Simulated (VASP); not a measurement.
Computed with PBEsol GGA with spin-orbit coupling, VASP's PBE PAW potentials (set 64) (plane waves; VASP).

VASP input:

### INCAR
```
SYSTEM = CoGe
PREC = Accurate
ENCUT = 300
EDIFF = 1E-6
NELM = 100
ALGO = Normal
LREAL = .FALSE.
LASPH = .TRUE.
ISMEAR = 0
SIGMA = 0.1
GGA = PS
LMAXMIX = 4
LWAVE = .FALSE.
LCHARG = .FALSE.
ISIF = 2
LSORBIT = .TRUE.
LNONCOLLINEAR = .TRUE.
MAGMOM = 0.0 0.0 0.0 0.0 0.0 0.0 0.0 0.0 0.0 0.0 0.0 0.0 0.0 0.0 0.0 0.0 0.0 0.0 0.0 0.0 0.0 0.0 0.0 0.0
GGA_COMPAT = .FALSE.
LORBIT = 11
```

File KPOINTS:
```
Automatic mesh
0
G
 5 5 5
```

File POSCAR:
```
CoGe
4.579470
  1.0000000000   0.0000000000   0.0000000000
  0.0000000000   1.0000000000   0.0000000000
  0.0000000000   0.0000000000   1.0000000000
Co Ge
4 4
Cartesian
  0.1368300000   0.1368300000   0.1368300000
  0.3631700000   0.8631700000   0.6368300000
  0.6368300000   0.3631700000   0.8631700000
  0.8631700000   0.6368300000   0.3631700000
  0.8398100000   0.8398100000   0.8398100000
  0.6601900000   0.1601900000   0.3398100000
  0.3398100000   0.6601900000   0.1601900000
  0.1601900000   0.3398100000   0.6601900000
```

POTCAR, in this order: Co Ge_d (PBE.64 set). Program: vasp_ncl.

The run wrote:

OSZICAR:
```
       N       E                     dE             d eps       ncg     rms          rms(c)
DAV:   1     0.991318492012E+03    0.99132E+03   -0.23781E+04  3570   0.325E+03
DAV:   2     0.174819927224E+03   -0.81650E+03   -0.79107E+03  3300   0.854E+02
DAV:   3    -0.379514176827E+02   -0.21277E+03   -0.20037E+03  3300   0.259E+02
DAV:   4    -0.574539472373E+02   -0.19503E+02   -0.18949E+02  3638   0.914E+01
DAV:   5    -0.581162135739E+02   -0.66227E+00   -0.65645E+00  3730   0.180E+01    0.226E+01
DAV:   6    -0.624099532307E+02   -0.42937E+01   -0.82783E+01  4576   0.727E+01    0.242E+01
DAV:   7    -0.532041764982E+02    0.92058E+01   -0.34412E+01  3546   0.568E+01    0.483E+00
DAV:   8    -0.532960379553E+02   -0.91861E-01   -0.36951E+00  3642   0.816E+00    0.248E+00
DAV:   9    -0.532196524157E+02    0.76386E-01   -0.30401E-01  3772   0.509E+00    0.556E-01
DAV:  10    -0.532191098272E+02    0.54259E-03   -0.27958E-02  3834   0.118E+00    0.325E-01
DAV:  11    -0.532178588357E+02    0.12510E-02   -0.12286E-03  3596   0.303E-01    0.125E-01
DAV:  12    -0.532178590990E+02   -0.26333E-06   -0.36979E-04  4170   0.181E-01    0.409E-02
DAV:  13    -0.532178605453E+02   -0.14463E-05   -0.27647E-05  4422   0.445E-02    0.124E-02
DAV:  14    -0.532178596161E+02    0.92922E-06   -0.33455E-06  2950   0.146E-02
   1 F= -.53217860E+02 E0= -.53211409E+02  d E =-.129006E-01  mag=     0.0000    -0.0000     0.0000
```

OUTCAR:
```
------------------------ aborting loop because EDIFF is reached ----------------------------------------
  FORCE on cell =-STRESS in cart. coord.  units (eV):
  Direction    XX          YY          ZZ          XY          YZ          ZX
  --------------------------------------------------------------------------------------
  Total       -1.3498982     -1.3498982     -1.3498982      0.0000000      0.0000000     -0.0000000
  in kB      -22.5198742    -22.5198742    -22.5198742      0.0000000      0.0000000     -0.0000000
  external PRESSURE =     -22.5198742 kB  Pullay stress =       0.0000000 kB
  volume of cell :       96.04
      direct lattice vectors                 reciprocal lattice vectors
     4.579470000  0.000000000  0.000000000     0.218365881  0.000000000  0.000000000
     0.000000000  4.579470000  0.000000000     0.000000000  0.218365881  0.000000000
     0.000000000  0.000000000  4.579470000     0.000000000  0.000000000  0.218365881
 POSITION                                       TOTAL-FORCE (eV/Angst)
 -----------------------------------------------------------------------------------
      0.62661      0.62661      0.62661         0.022637      0.022637      0.022637
      1.66313      3.95286      2.91634        -0.022637     -0.022637      0.022637
      2.91634      1.66313      3.95286         0.022637     -0.022637     -0.022637
      3.95286      2.91634      1.66313        -0.022637      0.022637     -0.022637
      3.84588      3.84588      3.84588        -0.002479     -0.002479     -0.002479
      3.02332      0.73359      1.55615         0.002479      0.002479     -0.002479
      1.55615      3.02332      0.73359        -0.002479      0.002479      0.002479
      0.73359      1.55615      3.02332         0.002479     -0.002479      0.002479
 -----------------------------------------------------------------------------------
    total drift:                               -0.000000     -0.000000     -0.000000
  FREE ENERGIE OF THE ION-ELECTRON SYSTEM (eV)
  ---------------------------------------------------
  free  energy   TOTEN  =       -53.2178596161 eV

  energy  without entropy=      -53.2049590113  energy(sigma->0) =      -53.21140931

 total charge

# of ion       s       p       d       tot
------------------------------------------
    1        0.394   0.522   7.527   8.442
    2        0.394   0.522   7.527   8.442
    3        0.394   0.522   7.527   8.442
    4        0.394   0.522   7.527   8.442
    5        1.108   1.257  10.141  12.506
    6        1.108   1.257  10.141  12.506
    7        1.108   1.257  10.141  12.506
    8        1.108   1.257  10.141  12.506
--------------------------------------------------
tot          6.005   7.116  70.668  83.790

 magnetization (x)

# of ion       s       p       d       tot
------------------------------------------
    1        0.000   0.000   0.000   0.000
    2       -0.000  -0.000  -0.000  -0.000
    3        0.000   0.000   0.000   0.000
    4       -0.000  -0.000  -0.000  -0.000
    5       -0.000   0.000   0.000   0.000
    6        0.000  -0.000  -0.000  -0.000
    7       -0.000   0.000   0.000   0.000
    8        0.000  -0.000  -0.000  -0.000
--------------------------------------------------
tot         -0.000  -0.000   0.000   0.000

 magnetization (y)

# of ion       s       p       d       tot
------------------------------------------
    1        0.000   0.000   0.000   0.000
    2       -0.000  -0.000  -0.000  -0.000
    3       -0.000  -0.000  -0.000  -0.000
    4        0.000   0.000   0.000   0.000
    5       -0.000   0.000   0.000   0.000
    6        0.000  -0.000  -0.000  -0.000
    7        0.000  -0.000  -0.000  -0.000
    8       -0.000   0.000   0.000   0.000
--------------------------------------------------
tot          0.000   0.000  -0.000  -0.000

 magnetization (z)

# of ion       s       p       d       tot
------------------------------------------
    1        0.000   0.000   0.000   0.000
    2        0.000   0.000   0.000   0.000
    3       -0.000  -0.000  -0.000  -0.000
    4       -0.000  -0.000  -0.000  -0.000
    5       -0.000   0.000   0.000   0.000
    6       -0.000   0.000   0.000   0.000
    7        0.000  -0.000  -0.000  -0.000
    8        0.000  -0.000  -0.000  -0.000
--------------------------------------------------
tot         -0.000   0.000  -0.000  -0.000

 Ion:    1  E_soc:     -0.0138589

 Ion:    2  E_soc:     -0.0138589

 Ion:    3  E_soc:     -0.0138589

 Ion:    4  E_soc:     -0.0138589

 Ion:    5  E_soc:     -0.0175662

 Ion:    6  E_soc:     -0.0175662

 Ion:    7  E_soc:     -0.0175662

 Ion:    8  E_soc:     -0.0175662
```
(Selected blocks of OUTCAR.)

At this cut-off the stress carries a Pulay error, which pulls relaxed volumes low.

The structure comes from a computed database's CoGe entry; how it stands against other phases isn't given here. The cell was not relaxed at this level. The run is one of a series of settings (GGA_COMPAT = .FALSE., LNONCOLLINEAR = .TRUE., LSORBIT = .TRUE., MAGMOM = 0.0 0.0 0.0 0.0 0.0 0.0 0.0 0.0 0.0 0.0 0.0 0.0 0.0 0.0 0.0 0.0 0.0 0.0 0.0 0.0 0.0 0.0 0.0 0.0, program vasp_ncl against the base run), some of them coarse on purpose.
